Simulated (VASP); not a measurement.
## Al(100), as cut: electronic structure

Wanted: what it costs to take an electron out of Al(100), held as cut.

Main program and level: VASP 6.6.1; PBE; plane waves and PAW (Al).

### 1. The structure

The cell holds 9 atoms: 9 Al. Its edges and angles: a = 2.864 Å, b = 2.864 Å, c = 34.200 Å, α = 90.0°, β = 90.0°, γ = 90.0°. Vacuum lies along c.

Structure file:

```
Al
1.0
     2.86378    0.00000    0.00000
     0.00000    2.86378    0.00000
     0.00000    0.00000   34.20000
Al
9
Direct
  0.00000 0.00000 0.26316
  0.50000 0.50000 0.32237
  0.00000 0.00000 0.38158
  0.50000 0.50000 0.44079
  0.00000 0.00000 0.50000
  0.50000 0.50000 0.55921
  0.00000 0.00000 0.61842
  0.50000 0.50000 0.67763
  0.00000 0.00000 0.73684
```

### 2. Vacuum level and density of states

A static run writes the electrostatic potential without exchange and correlation (LVHAR), which is flat in the vacuum and gives the level to count from. The dipole correction cancels the field that unlike faces would set up across the vacuum.

The input, INCAR:

```
SYSTEM = Al
PREC = Normal
ENCUT = 300
EDIFF = 1E-06
NELM = 120
ISMEAR = -1
SIGMA = 0.1
LREAL = .FALSE.
ALGO = Fast
GGA = PE
NBANDS = 35
LORBIT = 11
LWAVE = .FALSE.
LCHARG = .TRUE.
LASPH = .TRUE.
IDIPOL = 3
LDIPOL = .TRUE.
DIPOL = 0.5 0.5 0.5
LVHAR = .TRUE.
LVACPOTAV = .TRUE.
LELF = .TRUE.
NEDOS = 1500
```

The input, POSCAR:

```
Al
1.0
    2.8637824638      0.0000000000      0.0000000000
    0.0000000000      2.8637824638      0.0000000000
    0.0000000000      0.0000000000     34.2000000000
Al
9
Direct
    0.0000000000      0.0000000000      0.2631578947
    0.5000000000      0.5000000000      0.3223684211
    0.0000000000      0.0000000000      0.3815789474
    0.5000000000      0.5000000000      0.4407894737
    0.0000000000      0.0000000000      0.5000000000
    0.5000000000      0.5000000000      0.5592105263
    0.0000000000      0.0000000000      0.6184210526
    0.5000000000      0.5000000000      0.6776315789
    0.0000000000      0.0000000000      0.7368421053
```

The input, KPOINTS:

```
Automatic mesh
0
Gamma
18 18 1
0 0 0
```

The input, KPOINTS_OPT:

```
Line mode
14
Line-mode
Reciprocal
  0.50000000   0.50000000   0.00000000 M
  0.00000000   0.00000000   0.00000000 GAMMA

  0.00000000   0.00000000   0.00000000 GAMMA
  0.00000000   0.50000000   0.00000000 X

  0.00000000   0.50000000   0.00000000 X
  0.50000000   0.50000000   0.00000000 M
```

The projector-augmented-wave data sets are Al (PBE family, release 64).

Command:

```console
$ mpirun -np 4 vasp_std
```

What it wrote:

```text
[banner, memory and clock lines left out]
running    4 mpi-ranks, on    1 nodes
 distrk:  each k-point on    4 cores,    1 groups
 distr:  one band on    1 cores,    4 groups

 POSCAR found type information on POSCAR Al
 POSCAR found :  1 types and       9 ions
 LDA part: xc-table for (Slater+PW92), standard interpolation
|                                                                             |
|           W    W    AA    RRRRR   N    N  II  N    N   GGGG   !!!           |
|           W    W   A  A   R    R  NN   N  II  NN   N  G    G  !!!           |
|           W    W  A    A  R    R  N N  N  II  N N  N  G       !!!           |
|           W WW W  AAAAAA  RRRRR   N  N N  II  N  N N  G  GGG   !            |
|           WW  WW  A    A  R   R   N   NN  II  N   NN  G    G                |
|           W    W  A    A  R    R  N    N  II  N    N   GGGG   !!!           |
|                                                                             |
|     The number of bands has been changed from the values supplied in        |
|     The orbitals not found in the WAVECAR file will be initialized with     |
|     random numbers, which is usually adequate. For correlated               |
|     calculations, however, you should redo the groundstate calculation.     |
|     I found NBANDS = 35. Now, NBANDS = 36.                                  |
|                                                                             |

 POSCAR, INCAR and KPOINTS ok, starting setup
 FFT: planning ... GRIDC
 FFT: planning ... GRID_SOFT
 FFT: planning ... GRID
 WAVECAR not read
 entering main loop
       N       E                     dE             d eps       ncg     rms          rms(c)
DAV:   1     0.282137216895E+02    0.28214E+02   -0.60049E+03  3968   0.355E+02
DAV:   2    -0.308978065246E+02   -0.59112E+02   -0.55248E+02  5104   0.829E+01
DAV:   3    -0.335696879991E+02   -0.26719E+01   -0.26032E+01  5208   0.157E+01
DAV:   4    -0.336693189043E+02   -0.99631E-01   -0.99580E-01  5728   0.338E+00
DAV:   5    -0.336721248276E+02   -0.28059E-02   -0.28058E-02  5528   0.536E-01    0.431E+00
RMM:   6    -0.355260400235E+02   -0.18539E+01   -0.37884E-01  5023   0.915E-01    0.440E+00
RMM:   7    -0.330205247864E+02    0.25055E+01   -0.35014E-02  4823   0.380E-01    0.218E+00
RMM:   8    -0.327985527160E+02    0.22197E+00   -0.55009E-02  4592   0.503E-01    0.724E-01
RMM:   9    -0.327738877148E+02    0.24665E-01   -0.11754E-02  5020   0.293E-01    0.280E-01
RMM:  10    -0.327716063470E+02    0.22814E-02   -0.22216E-03  5167   0.147E-01    0.162E-01
RMM:  11    -0.327703431148E+02    0.12632E-02   -0.11180E-03  5339   0.102E-01    0.552E-02
RMM:  12    -0.327701493575E+02    0.19376E-03   -0.49963E-04  5410   0.620E-02    0.360E-02
RMM:  13    -0.327705083793E+02   -0.35902E-03   -0.30274E-04  5376   0.433E-02    0.323E-02
RMM:  14    -0.327708187249E+02   -0.31035E-03   -0.73848E-05  5399   0.255E-02    0.940E-03
RMM:  15    -0.327710349247E+02   -0.21620E-03   -0.24939E-05  5175   0.149E-02    0.568E-03
RMM:  16    -0.327712207554E+02   -0.18583E-03   -0.11897E-05  5076   0.972E-03    0.547E-03
RMM:  17    -0.327712778924E+02   -0.57137E-04   -0.34563E-06  4676   0.562E-03    0.388E-03
RMM:  18    -0.327712949886E+02   -0.17096E-04   -0.14710E-06  4397   0.331E-03    0.286E-03
RMM:  19    -0.327713064584E+02   -0.11470E-04   -0.82545E-07  4301   0.246E-03    0.399E-04
RMM:  20    -0.327713124197E+02   -0.59613E-05   -0.25863E-07  3895   0.167E-03    0.305E-04
RMM:  21    -0.327713195287E+02   -0.71090E-05   -0.17017E-07  3802   0.122E-03    0.295E-04
RMM:  22    -0.327713227856E+02   -0.32569E-05   -0.70434E-08  3491   0.926E-04    0.121E-04
RMM:  23    -0.327713241953E+02   -0.14097E-05   -0.34985E-08  3183   0.742E-04    0.188E-04
RMM:  24    -0.327713243487E+02   -0.15345E-06   -0.88170E-09  2576   0.611E-04
|                                                                             |
|           W    W    AA    RRRRR   N    N  II  N    N   GGGG   !!!           |
|           W    W   A  A   R    R  NN   N  II  NN   N  G    G  !!!           |
|           W    W  A    A  R    R  N N  N  II  N N  N  G       !!!           |
|           W WW W  AAAAAA  RRRRR   N  N N  II  N  N N  G  GGG   !            |
|           WW  WW  A    A  R   R   N   NN  II  N   NN  G    G                |
|           W    W  A    A  R    R  N    N  II  N    N   GGGG   !!!           |
|                                                                             |
|     Did not find any points to average over, which means that no vacuum     |
|     field-free region was found. Please increase the size of  your cell     |
|     in the dimension of the dipole correction to obtain accurate            |
|     workfunction values.                                                    |
|                                                                             |

   1 F= -.32771324E+02 E0= -.32710805E+02  d E =-.121040E+00
 Start KPOINTS_OPT (optional k-point list driver)
k-point batch [1-42\42]
       N       E                     dE             ncg
DAV:   1     0.441972520419E+03   -0.22251E+05     3040
DAV:   2    -0.182500621061E+04   -0.22670E+04     3856
DAV:   3    -0.192971700905E+04   -0.10471E+03     3928
DAV:   4    -0.193312491057E+04   -0.34079E+01     4292
DAV:   5    -0.193320220319E+04   -0.77293E-01     4132
DAV:   6    -0.193320685204E+04   -0.46488E-02     4632
DAV:   7    -0.193320693087E+04   -0.78829E-04     4080
DAV:   8    -0.193320693559E+04   -0.47176E-05     3200
DAV:   9    -0.193320693594E+04   -0.35451E-06     2580
```

Wall time 77 s (4 MPI ranks of AMD EPYC 7R43, shared host); peak memory 0.65 GiB; 5.1 min of CPU time.

Lines that name or quote the potential files are left out of all logs, and their timing lines are given in words.

From OUTCAR (step 2):

```text
ion  position               nearest neighbor table
   1  0.000  0.000  0.263-   2 2.86   2 2.86   2 2.86   2 2.86
   2  0.500  0.500  0.322-   3 2.86   3 2.86   3 2.86   3 2.86   1 2.86   1 2.86   1 2.86   1 2.86

  LATTYP: Found a simple tetragonal cell.
 ALAT       =     2.8637824638
 C/A-ratio  =    11.9422478601

 Subroutine GETGRP returns: Found 16 space group operations
 (whereof 16 operations were pure point group operations)

The static configuration has the point symmetry D_4h.

 Found     55 irreducible k-points:

   k-points           NKPTS =     55   k-points in BZ     NKDIM =     55   number of bands    NBANDS=     36

   dimension x,y,z NGX =    12 NGY =   12 NGZ =  150
   dimension x,y,z NGXF=    24 NGYF=   24 NGZF=  300

   ENCUT  =  300.0 eV  22.05 Ry    4.70 a.u.   4.04  4.04 48.30*2*pi/ulx,y,z

   NELECT =      27.0000    total number of electrons

 k-points in reciprocal lattice and weights: Automatic mesh
   0.00000000  0.00000000  0.00000000       0.003
   0.05555556  0.00000000  0.00000000       0.012
   0.11111111  0.00000000  0.00000000       0.012
   0.16666667  0.00000000  0.00000000       0.012
   0.22222222  0.00000000  0.00000000       0.012
   0.27777778  0.00000000  0.00000000       0.012
   0.33333333  0.00000000  0.00000000       0.012
   0.38888889  0.00000000  0.00000000       0.012
   0.44444444  0.00000000  0.00000000       0.012
[...]
0.50000000  0.44444444  0.00000000       0.012
   0.50000000  0.50000000  0.00000000       0.003

 dipolmoment           0.000000      0.000000     -0.000000 electrons x Angstroem

 average (electrostatic) potential at core
       1 -78.3733       2 -78.3662       3 -78.3500       4 -78.3609       5 -78.3559
       6 -78.3609       7 -78.3500       8 -78.3662       9 -78.3733

 E-fermi :   2.2949

 k-point     1 :       0.0000    0.0000    0.0000
  band No.  band energies     occupation
    ...
      7      -3.9985      2.00000
      8      -2.6108      2.00000
      9      -1.0121      2.00000
     10      -0.0801      2.00000
     11       2.1415      1.64536
     12       3.7913      0.00000
     13       5.2268      0.00000
     14       6.1523      0.00000
     15       6.5001      0.00000
     16       7.3592      0.00000
    ...

 k-point     2 :       0.0556    0.0000    0.0000
  band No.  band energies     occupation
    ...
      7      -3.9444      2.00000
      8      -2.5572      2.00000
      9      -0.9588      2.00000
     10      -0.0286      2.00000
     11       2.1931      1.46929
     12       3.8415      0.00000
     13       5.2775      0.00000
     14       6.2043      0.00000
     15       6.3596      0.00000
     16       6.5519      0.00000
    ...

 k-point     3 :       0.1111    0.0000    0.0000
  band No.  band energies     occupation
    ...
      7      -3.7823      2.00000
      8      -2.3964      2.00000
      9      -0.7988      2.00000
     10       0.1259      2.00000
     11       2.3460      0.75021
     12       3.9812      0.00000
     13       4.8279      0.00000
     14       5.1243      0.00000
     15       5.3598      0.00000
     16       5.6442      0.00000
    ...

  Total       -1.7431814     -1.7431814     -0.6190704      0.0000000      0.0000000      0.0000000
  in kB       -9.9574243     -9.9574243     -3.5362623      0.0000000      0.0000000      0.0000000
  external PRESSURE =      -7.8170370 kB  Pullay stress =       0.0000000 kB

  energy-cutoff  :      300.00
  volume of cell :      280.48
      direct lattice vectors                 reciprocal lattice vectors
     2.863782464  0.000000000  0.000000000     0.349188534  0.000000000  0.000000000
     0.000000000  2.863782464  0.000000000     0.000000000  0.349188534  0.000000000
     0.000000000  0.000000000 34.200000000     0.000000000  0.000000000  0.029239766

 POSITION                                       TOTAL-FORCE (eV/Angst)
 -----------------------------------------------------------------------------------
      0.00000      0.00000      9.00000        -0.000000     -0.000000     -0.041304
      1.43189      1.43189     11.02500        -0.000000      0.000000      0.053977
      0.00000      0.00000     13.05000        -0.000000     -0.000000      0.050186
      1.43189      1.43189     15.07500         0.000000     -0.000000      0.021662
      0.00000      0.00000     17.10000        -0.000000     -0.000000      0.000000
      1.43189      1.43189     19.12500        -0.000000     -0.000000     -0.021662
      0.00000      0.00000     21.15000        -0.000000     -0.000000     -0.050186
      1.43189      1.43189     23.17500         0.000000      0.000000     -0.053977
      0.00000      0.00000     25.20000        -0.000000     -0.000000      0.041304
 -----------------------------------------------------------------------------------
    total drift:                               -0.000000     -0.000000     -0.000000

  FREE ENERGIE OF THE ION-ELECTRON SYSTEM (eV)
  ---------------------------------------------------
  free  energy   TOTEN  =       -32.7713243487 eV

  energy  without entropy=      -32.6502847696  energy(sigma->0) =      -32.71080456

 vacuum level on the upper side and lower side of the slab         6.534         6.534

 total charge
# of ion       s       p       d       tot
------------------------------------------
    1        0.470   0.295   0.000   0.765
    2        0.429   0.342   0.000   0.771
    3        0.431   0.340   0.000   0.771
    4        0.430   0.340   0.000   0.770
    5        0.427   0.344   0.000   0.771
    6        0.430   0.340   0.000   0.770
    7        0.431   0.340   0.000   0.771
    8        0.429   0.342   0.000   0.771
    9        0.470   0.295   0.000   0.765
--------------------------------------------------
tot          3.947   2.977   0.000   6.924

[... 3 further parts left out ...]
```

This run has no spin polarisation. Its electron count is odd, so without a moment it is a metal by construction.

This step gave:

```
electronic cycles                          : 24
electrons                                  : 27
free energy (TOTEN)                        : -32.77 eV
energy at zero smearing                    : -32.71 eV
Fermi energy                               : 2.295 eV
metallic                                   : yes
DOS at the Fermi level                     : 3.555 states/eV/cell
dipole moment                              : 0, 0, 0 e·Å
vacuum levels                              : 6.534, 6.534 eV
work functions of the upper and lower face : 4.239, 4.239 eV
```

The electronic bands at the labelled points (eV, zero at the Fermi level; # counts the bands kept):

```tsv
point	#11	#12	#13	#14	#15	#16	#17	#18
M	-1.25	-1.18	-0.81	-0.65	-0.59	-0.59	-0.24	0.21
0.46 of the way	-0.78	-0.32	0.03	0.34	0.37	0.66	1.15	1.17
Γ	-0.15	1.50	2.93	3.86	4.21	5.07	5.21	5.36
0.46 of the way	-0.73	-0.43	0.05	0.72	0.79	1.58	2.38	2.63
X	-3.23	-3.12	-2.07	-1.87	-0.76	-0.46	0.70	1.31
0.46 of the way	-2.32	-2.22	-1.17	-0.98	0.13	0.41	1.58	2.16
M	-1.25	-1.18	-0.81	-0.65	-0.59	-0.59	-0.24	0.21
```

The density of states has structure finer than the step of the table below, so its rows give means over 1 eV, whole bins alone (the curve runs from -12.0 to 7.90 eV). Peaks (eV: height): total 0.3: 4.62, 5.5: 7.33; Al s -7.4: 0.448, -6.2: 0.446, -4.7: 0.458, -4.0: 0.460, -2.8: 0.439, 1.9: 0.427, 2.7: 0.431; Al p 0.3: 0.670, 5.5: 1.18.

Means over bins of 0.080 eV. Table of density of states by energy, zero at the Fermi level; means over each step; values in states/eV/cell:

```tsv
energy (eV)	total	Al s	Al p
-11	0.252	0.0658	0.00206
-10	0.960	0.238	0.0214
-9	1.43	0.329	0.0567
-8	1.78	0.377	0.101
-7	2.16	0.419	0.158
-6	2.43	0.428	0.218
-5	2.70	0.422	0.285
-4	2.94	0.404	0.353
-3	3.35	0.407	0.444
-2	3.59	0.357	0.534
-1	3.60	0.342	0.534
0	3.93	0.357	0.577
1	3.98	0.362	0.580
2	4.28	0.386	0.620
3	4.68	0.398	0.698
4	5.19	0.389	0.779
5	5.94	0.355	0.912
6	6.18	0.284	1.000
7	5.72	0.205	0.888
```

The planar average of the electrostatic potential oscillates, so the rows of the table below give means over windows of 2.05 Å about each position, cut where the curve ends. Its maxima inside the range that stand out by 2 % of the span (Å: eV): 10.0: -2.02, 12.1: -2.02, 14.0: -1.98, 16.1: -1.99, 18.1: -1.99, 20.2: -1.98, 22.1: -2.02, 24.2: -2.02. Its minima: 9.0: -15.1, 11.1: -15.3, 13.0: -15.2, 15.0: -15.3, 17.1: -15.3, 19.2: -15.3, 21.2: -15.2, 23.1: -15.3, 25.2: -15.1.

Zero at the Fermi level. The planar average of the electrostatic potential by height; means over each step:

height (Å), planar average of the electrostatic potential (eV) and a bar from the least value:
```
     1.02        4.2 ##############################
     3.07        4.2 ##############################
     5.12        4.2 ##############################
     7.17        3.0 ###########################
     9.22       -7.7 #
    11.28       -7.9 
    13.32       -7.9 
    15.37       -7.9 
    17.42       -7.9 
    19.47       -7.9 
    21.52       -7.9 
    23.57       -7.9 
    25.62       -6.4 ####
    27.67        4.0 #############################
    29.72        4.2 ##############################
    31.77        4.2 ##############################
    33.82        4.2 ##############################
```

Density of states in the PAW spheres, an atom over height of the layer and energy from the Fermi level.

Values in states/eV, 22 rows by 9 columns, each cell a mean:
```
0.135 0.109 0.107 0.108 0.107 0.108 0.107 0.109 0.135
0.111 0.097 0.098 0.098 0.086 0.098 0.098 0.097 0.111
0.110 0.090 0.093 0.095 0.096 0.095 0.093 0.090 0.110
0.121 0.089 0.098 0.088 0.099 0.088 0.098 0.089 0.121
0.112 0.094 0.089 0.091 0.091 0.091 0.089 0.094 0.112
0.115 0.097 0.093 0.097 0.088 0.097 0.093 0.097 0.115
0.120 0.095 0.092 0.093 0.097 0.093 0.092 0.095 0.120
0.110 0.100 0.090 0.088 0.092 0.088 0.090 0.100 0.110
0.105 0.099 0.097 0.097 0.090 0.097 0.097 0.099 0.105
0.103 0.091 0.095 0.096 0.099 0.096 0.095 0.091 0.103
0.086 0.083 0.079 0.080 0.083 0.080 0.079 0.083 0.086
0.089 0.086 0.090 0.088 0.084 0.088 0.090 0.086 0.089
0.083 0.082 0.084 0.084 0.086 0.084 0.084 0.082 0.083
0.084 0.083 0.079 0.082 0.084 0.082 0.079 0.083 0.084
0.078 0.074 0.078 0.076 0.073 0.076 0.078 0.074 0.078
0.073 0.073 0.073 0.078 0.080 0.078 0.073 0.073 0.073
0.076 0.072 0.073 0.073 0.074 0.073 0.073 0.072 0.076
0.066 0.068 0.073 0.072 0.070 0.072 0.073 0.068 0.066
0.063 0.065 0.068 0.069 0.067 0.069 0.068 0.065 0.063
0.057 0.060 0.067 0.063 0.059 0.063 0.067 0.060 0.057
0.056 0.063 0.065 0.066 0.067 0.066 0.065 0.063 0.056
0.043 0.056 0.057 0.051 0.054 0.051 0.057 0.056 0.043
```
Columns: height of the layer (Å) from 9 to 25.2; rows upwards: energy from the Fermi level (eV) from -7.9 to 0.5.

Force by atom:

```tsv
atom	x (eV/Å)	y (eV/Å)	z (eV/Å)	size
Al1	0.0000	0.0000	-0.0413	0.0413
Al2	0.0000	0.0000	0.0540	0.0540
Al3	0.0000	0.0000	0.0502	0.0502
Al4	0.0000	0.0000	0.0217	0.0217
Al5	0.0000	0.0000	0.0000	0.0000
Al6	0.0000	0.0000	-0.0217	0.0217
Al7	0.0000	0.0000	-0.0502	0.0502
Al8	0.0000	0.0000	-0.0540	0.0540
Al9	0.0000	0.0000	0.0413	0.0413
```

Electrostatic potential energy in the ca plane at fractional y = 0.000, with atoms of Al within 0.2 Å of it. With pseudopotentials it is smooth inside the atoms' cores, unlike the true potential.

Ten even steps from '0' (-73 eV) to '9' (7 eV), each cell a mean:
```
89999972015899999720168999997201689999999999
99999986458999999864589999998645899999999999
99999998889999999988899999999888999999999999
99999999999999999999999999999999999999999999
99999999899999999998999999999989999999999999
99999988778999999887789999998877899999999999
89999984137899999841378999998413789999999999
89999971005899999710058999997100589999999999
```
Columns run along c (16.0 Å, from fractional 0.42 to 0.88 of the cell; values clipped at the 3rd and 97th percentile), rows up along a (2.9 Å). Atoms in or near the plane, at fractional coordinates: Al at (0.50, 0.00), Al at (0.62, 0.00), Al at (0.74, 0.00).

Valence density in the ca plane at fractional y = 0.000, with atoms of Al within 0.2 Å of it. It is the smooth field of the valence electrons, not physical close to the nuclei.

Ten even steps from '0' (0.00 e/Å³) to '9' (0.22 e/Å³), each cell a mean:
```
87556885248875568852478755688523763100000000
97667898789976678987898766789877752100000000
88888899999888888999998888889999742100000000
88998889998889988899988899988998632000000000
88888899999888888999998888889999642000000000
98777899899987778998998877789999752100000000
87666897468976668974688766688745753100000000
86556884027865568840278655678402663100000000
```
Columns run along c (16.0 Å, from fractional 0.42 to 0.88 of the cell), rows up along a (2.9 Å). Atoms in or near the plane, at fractional coordinates: Al at (0.50, 0.00), Al at (0.62, 0.00), Al at (0.74, 0.00).

ELF in the ca plane at fractional y = 0.000, with atoms of Al within 0.2 Å of it. It is the smooth field of the valence electrons, not physical close to the nuclei.

Values, 5 rows by 16 columns, each cell a mean:
```
0.41 0.38 0.39 0.32 0.43 0.36 0.41 0.30 0.44 0.36 0.40 0.45 0.74 0.23 0.01 0.03
0.54 0.53 0.60 0.60 0.55 0.53 0.60 0.60 0.54 0.54 0.60 0.75 0.60 0.13 0.01 0.05
0.59 0.58 0.60 0.61 0.58 0.59 0.60 0.61 0.57 0.60 0.61 0.75 0.52 0.10 0.01 0.00
0.49 0.47 0.55 0.52 0.50 0.46 0.55 0.51 0.50 0.47 0.55 0.67 0.67 0.17 0.01 0.01
0.36 0.34 0.30 0.21 0.39 0.31 0.32 0.18 0.40 0.31 0.31 0.32 0.76 0.26 0.02 0.00
```
Columns run along c (16.0 Å, from fractional 0.42 to 0.88 of the cell), rows up along a (2.9 Å). Atoms in or near the plane, at fractional coordinates: Al at (0.50, 0.00), Al at (0.62, 0.00), Al at (0.74, 0.00).

The map of layer states is cut here 0.5 eV above the Fermi level, so it leaves out the states above that.

The vacuum level lies 4.24 eV above the Fermi level at the upper face; both faces agree, as the slab has next to no dipole.

The program found no field-free point at its default tolerance, but its printed level agrees with the flat part of the planar average.

On this mesh the fine structure of the density of states is sampling noise, and high empty states may be cut by the number of bands.

(Continued in part 2 of 3.)

[Lines on the potential files, build, host, timing and source positions are cut from VASP's logs without a mark.]

[Logs are printed without paths, hosts, clocks, repeated set-up lines and the standing remarks that a program may print on its own settings, such as how far it seeks lower states.]

[Hosts, paths, dates, database ids (printed as entryN), source tags and the programs' standing remarks are cut or masked in the printed files.]

[Runs that stopped without an error message from VASP are left out.]

[In band tables of VASP the shares of atoms and orbitals are scaled to a sum of 1 inside the atoms' spheres.]
